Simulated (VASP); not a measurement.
All values below come from r2SCAN meta-GGA, VASP's PBE PAW potentials (set 64) (plane waves; VASP 6.6.1).

A VASP calculation is set up with these files.

### POSCAR
```
Pb(111) slab
1
    3.5283122991     0.0000000000     0.0000000000
   -1.7641556455     3.0556081522     0.0000000000
    0.0000000000     0.0000000000    26.6439830718
Pb
4
Direct
  0.0000000000   0.0000000000   0.3399213201
  0.6666670000   0.3333330000   0.4413735414
  0.3333330000   0.6666670000   0.5586264586
  0.0000000000   0.0000000000   0.6600786799
```

KPOINTS:
```
kpoints
0
gamma
 9 9 1
0 0 0
```

**INCAR**
```
! general
SYSTEM  = Pb(111) slab
PREC    = Normal
ENCUT   = 400
LREAL   = .FALSE.
LASPH   = .TRUE.

! electronic loop
EDIFF   = 1E-6
NELM    = 100
NELMIN  = 4
ALGO    = Normal
LMAXMIX = 4
LMIXTAU = .TRUE.

! smearing
ISMEAR  = 1
SIGMA   = 0.1

! functional
METAGGA = R2SCAN

! output
LWAVE   = .FALSE.
LCHARG  = .FALSE.
LORBIT  = 11
LVHAR   = .TRUE.

! other
LDIPOL  = .TRUE.
IDIPOL  = 3
DIPOL   = 0.5 0.5 0.5
```

POTCAR, in this order: Pb_d (PBE.64 set). Program: vasp_std. Read from the step before: WAVECAR.

The run wrote:

**OSZICAR**
```
       N       E                     dE             d eps       ncg     rms          rms(c)
DAV:   1    -0.224786616112E+03   -0.22479E+03   -0.40588E-06   512   0.378E-02    0.632E-04
DAV:   2    -0.224786616542E+03   -0.42930E-06   -0.11490E-06   607   0.270E-02    0.305E-04
DAV:   3    -0.224786616297E+03    0.24482E-06   -0.33118E-07   489   0.929E-03    0.344E-04
DAV:   4    -0.224786615995E+03    0.30165E-06   -0.31922E-07   487   0.610E-03
   1 F= -.22478662E+03 E0= -.22478626E+03  d E =-.105537E-02
```

OUTCAR:
```
------------------------ aborting loop because EDIFF is reached ----------------------------------------
  FORCE on cell =-STRESS in cart. coord.  units (eV):
  Direction    XX          YY          ZZ          XY          YZ          ZX
  --------------------------------------------------------------------------------------
  Total       -0.9326438     -0.9326439     -0.2878418     -0.0000002     -0.0000000     -0.0000000
  in kB       -5.2019068     -5.2019071     -1.6054644     -0.0000009     -0.0000000     -0.0000000
  external PRESSURE =      -4.0030928 kB  Pullay stress =       0.0000000 kB
  volume of cell :      287.25
      direct lattice vectors                 reciprocal lattice vectors
     3.528312299  0.000000000  0.000000000     0.283421623  0.163633500  0.000000000
    -1.764155646  3.055608152  0.000000000     0.000000000  0.327267094  0.000000000
     0.000000000  0.000000000 26.643983072     0.000000000  0.000000000  0.037531926
 POSITION                                       TOTAL-FORCE (eV/Angst)
 -----------------------------------------------------------------------------------
      0.00000      0.00000      9.05686        -0.000000      0.000000      0.008725
      1.76416      1.01854     11.75995         0.000000      0.000000      0.029498
     -0.00000      2.03707     14.88403        -0.000000     -0.000000     -0.029498
      0.00000      0.00000     17.58713        -0.000000      0.000000     -0.008725
 -----------------------------------------------------------------------------------
    total drift:                                0.000000      0.000000      0.000000
  FREE ENERGIE OF THE ION-ELECTRON SYSTEM (eV)
  ---------------------------------------------------
  free  energy   TOTEN  =      -224.7866159953 eV

  energy  without entropy=     -224.7855606291  energy(sigma->0) =     -224.78626421

 total charge

# of ion       s       p       d       tot
------------------------------------------
    1        1.373   0.755   9.793  11.921
    2        1.390   0.756   9.796  11.942
    3        1.390   0.756   9.796  11.942
    4        1.373   0.755   9.793  11.921
--------------------------------------------------
tot          5.528   3.022  39.177  47.726
```
(Selected blocks of OUTCAR.)

The cell is a thin slab with vacuum, built from Pb (fcc): (111) face.
